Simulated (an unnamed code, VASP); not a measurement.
# WSe2 (armchair WSe2 ribbon N=5 bare edges) in two plane-wave programs, part 3 of 3

One calculation is typed for both programs; each brings its own data sets. How far apart do they land? Of the first pair: The structure shown is the start of the unnamed-code relaxation below; VASP solves that cell, so the two are compared at the walk's first step.

VASP 6.6.1 and the unnamed code.

So far. Step 4 (Differences): The forces differ by 28 meV/Å r.m.s., which is 3.9 % of the r.m.s. force of 0.737 eV/Å (both taken over all components). Moments aren't recorded for both runs of this pair, so they may hold unlike magnetic states. Step 5 (unnamed code: relaxation, PBE): This is the run of step 2 again, met here at its other cell.

**6. VASP: single point, PBE, cell relaxed in part, pair 2**

Level of this step: PBE, zero-moment start; plane waves and PAW (W, Se) (VASP).

The same cell, functional, mesh and smearing now go to VASP, with its own data sets.

Input file INCAR:

```
SYSTEM = WSe2
PREC = Accurate
ENCUT = 600
EDIFF = 1E-06
NELM = 200
ISMEAR = -1
SIGMA = 0.05
LREAL = .FALSE.
ALGO = Normal
GGA = PE
NBANDS = 67
ISPIN = 2
MAGMOM = 0 -0 0 -0 -0 -0 -0 0 0 -0 -0 -0 -0 -0 -0
LASPH = .TRUE.
LMAXMIX = 4
LORBIT = 11
LWAVE = .FALSE.
LCHARG = .FALSE.
ISIF = 2
GGA_COMPAT = .FALSE.
KPAR = 4
```

Input file POSCAR:

```
WSe2
1.0
   13.6400000000      0.0000000000      0.0000000000
    0.0000000000     10.3600000000      0.0000000000
    0.0000000000      0.0000000000      5.6977591739
W Se
5 10
Direct
    0.2994620112      0.5000000000      0.0331033243
    0.5000000000      0.5000000000      0.9657702975
    0.7005379888      0.5000000000      0.0331033243
    0.3662424860      0.5000000000      0.5275631740
    0.6337575140      0.5000000000      0.5275631740
    0.2493609373      0.6609832162      0.3264924196
    0.2493609373      0.3390167838      0.3264924196
    0.5000000000      0.6446410326      0.3361640262
    0.5000000000      0.3553589674      0.3361640262
    0.7506390627      0.6609832162      0.3264924196
    0.7506390627      0.3390167838      0.3264924196
    0.3776967155      0.6829719306      0.8169830762
    0.3776967155      0.3170280694      0.8169830762
    0.6223032845      0.6829719306      0.8169830762
    0.6223032845      0.3170280694      0.8169830762
```

Input file KPOINTS:

```
Automatic mesh
0
Gamma
1 1 14
0 0 0
```

PAW data sets: W and Se (PBE family, release 64).

Command:

```console
mpirun -np 4 vasp_std
```

What it wrote:

```text
[... set-up lines as in an earlier step ...]
 entering main loop
       N       E                     dE             d eps       ncg     rms          rms(c)
DAV:   1     0.609512896281E+03    0.60951E+03   -0.33614E+04  2144   0.116E+03
DAV:   2    -0.171756698243E+02   -0.62669E+03   -0.59230E+03  3120   0.204E+02
DAV:   3    -0.104733921280E+03   -0.87558E+02   -0.86250E+02  2624   0.818E+01
DAV:   4    -0.107532161138E+03   -0.27982E+01   -0.27740E+01  2840   0.165E+01
[...]
DAV:  21    -0.100979999807E+03   -0.18478E-04   -0.23944E-06  2248   0.474E-03    0.280E-03
DAV:  22    -0.100980014638E+03   -0.14831E-04   -0.29991E-06  2288   0.420E-03    0.226E-03
DAV:  23    -0.100980015032E+03   -0.39362E-06   -0.21972E-07  1984   0.145E-03
   1 F= -.10098002E+03 E0= -.10095842E+03  d E =-.431922E-01  mag=    -0.0000
```

OUTCAR, selected parts (step 6):

```text
  Total       -0.8450021     -0.7018870     -0.7967408      0.0000000      0.0000000      0.0000000
  in kB       -1.6814739     -1.3966885     -1.5854386      0.0000000      0.0000000      0.0000000
  external PRESSURE =      -1.5545337 kB  Pullay stress =       0.0000000 kB

 POSITION                                       TOTAL-FORCE (eV/Angst)
 -----------------------------------------------------------------------------------
      4.08466      5.18000      0.18861         0.131029      0.000000      0.015458
      6.82000      5.18000      5.50273        -0.000000      0.000000      0.027789
      9.55534      5.18000      0.18861        -0.131029     -0.000000      0.015458
      4.99555      5.18000      3.00593         0.033073      0.000000      0.019810
      8.64445      5.18000      3.00593        -0.033073      0.000000      0.019810
      3.40128      6.84779      1.86028         0.000403     -0.036514     -0.017963
      3.40128      3.51221      1.86028         0.000403      0.036514     -0.017963
      6.82000      6.67848      1.91538        -0.000000     -0.075403     -0.025797
      6.82000      3.68152      1.91538        -0.000000      0.075403     -0.025797
     10.23872      6.84779      1.86028        -0.000403     -0.036514     -0.017963
     10.23872      3.51221      1.86028        -0.000403      0.036514     -0.017963
      5.15178      7.07559      4.65497        -0.004904     -0.062993      0.006280
      5.15178      3.28441      4.65497        -0.004904      0.062993      0.006280
      8.48822      7.07559      4.65497         0.004904     -0.062993      0.006280
      8.48822      3.28441      4.65497         0.004904      0.062993      0.006280
 -----------------------------------------------------------------------------------
    total drift:                                0.000000      0.000000      0.002495

  FREE ENERGIE OF THE ION-ELECTRON SYSTEM (eV)
  ---------------------------------------------------
  free  energy   TOTEN  =      -100.9800150315 eV

  energy  without entropy=     -100.9368227923  energy(sigma->0) =     -100.95841891

 magnetization (x)
# of ion       s       p       d       tot
------------------------------------------
    1        0.000   0.000  -0.000   0.000
    2       -0.000  -0.000   0.000   0.000
    3        0.000   0.000  -0.000   0.000
    4       -0.000  -0.000  -0.000  -0.000
    5       -0.000  -0.000  -0.000  -0.000
    6       -0.000   0.000   0.000   0.000
    7       -0.000   0.000   0.000   0.000
    8        0.000  -0.000   0.000  -0.000
    9        0.000  -0.000   0.000  -0.000
   10       -0.000   0.000   0.000   0.000
   11       -0.000   0.000   0.000   0.000
   12       -0.000  -0.000  -0.000  -0.000
   13       -0.000  -0.000  -0.000  -0.000
   14       -0.000  -0.000  -0.000  -0.000
   15       -0.000  -0.000  -0.000  -0.000
--------------------------------------------------
tot         -0.000   0.000  -0.000  -0.000

[... 1 part as in an earlier step ...]

[... 2 further parts left out ...]
[key lines of the parts left out:]
E-fermi :  -1.2970
```

**7. Side by side**

What differs besides the data sets and the points named for the pairs above, as far as they apply: the data sets hold 230 valence electrons in the unnamed code (on its default PAW (the set named soft_2) files) and 90 in VASP; the cutoff is 420 eV in the unnamed code and 600 eV in VASP; the unnamed code's pressure holds a Pulay correction, VASP's none. Total energies have different zeros and are not compared.

Compared:

```
      quantity  unnamed  VASP  difference
pressure (GPa)    0.03  -0.16       +0.18
```

Forces on 7 of the 15 atoms, those with the largest forces and the largest differences (eV/Å; atoms numbered as in POSCAR):

```
atom        unnamed x, y, z           VASP x, y, z
  W1    0.011, 0.000, 0.004    0.131, 0.000, 0.015
  W3   -0.011, 0.000, 0.004   -0.131, 0.000, 0.015
 Se8  0.000, -0.020, -0.020  0.000, -0.075, -0.026
 Se9   0.000, 0.020, -0.020   0.000, 0.075, -0.026
Se12  -0.003, -0.014, 0.007  -0.005, -0.063, 0.006
Se13   -0.003, 0.014, 0.007   -0.005, 0.063, 0.006
Se14   0.003, -0.014, 0.007   0.005, -0.063, 0.006
```

The forces differ by 35 meV/Å r.m.s., where the r.m.s. force is 0.013 eV/Å in the unnamed code and 0.041 eV/Å in VASP: the atoms lie near their places of rest in the unnamed code, so a percentage would say little (all taken over all components).

**8. What came out**

| Property | Result |
| --- | --- |
| r.m.s. force difference (single point, PBE, start cell, pair 1) | 3.9 % of the r.m.s. force |
| r.m.s. force difference (single point, PBE, cell relaxed in part, pair 2) | 35 meV/Å |

The r.m.s. force difference is 35 meV/Å (single point, PBE, cell relaxed in part, pair 2), beyond the 12 meV/Å picked in this series as the mark of a large difference. The data sets hold unlike numbers of valence electrons (230 in the unnamed code and 90 in VASP), so part of the differences may come from the potentials. What causes the difference of the single point, PBE, start cell, pair 1 pair stays open here. What causes the difference of the single point, PBE, cell relaxed in part, pair 2 pair stays open here. VASP runs on this material, other cells and data sets included, that failed, so that no pair exists: single point, PBE (timeout). How closely two codes agree says nothing of how well the functional describes the real material.

[Lines on the potential files, build, host, timing and source positions are cut from VASP's logs without a mark.]

[Logs are printed without paths, hosts, clocks, repeated set-up lines and the standing remarks that a program may print on its own settings, such as how far it seeks lower states.]

[Hosts, paths, dates, database ids (printed as entryN), source tags and the programs' standing remarks are cut or masked in the printed files.]

[VASP runs that did not converge can be left out without a line of their own.]
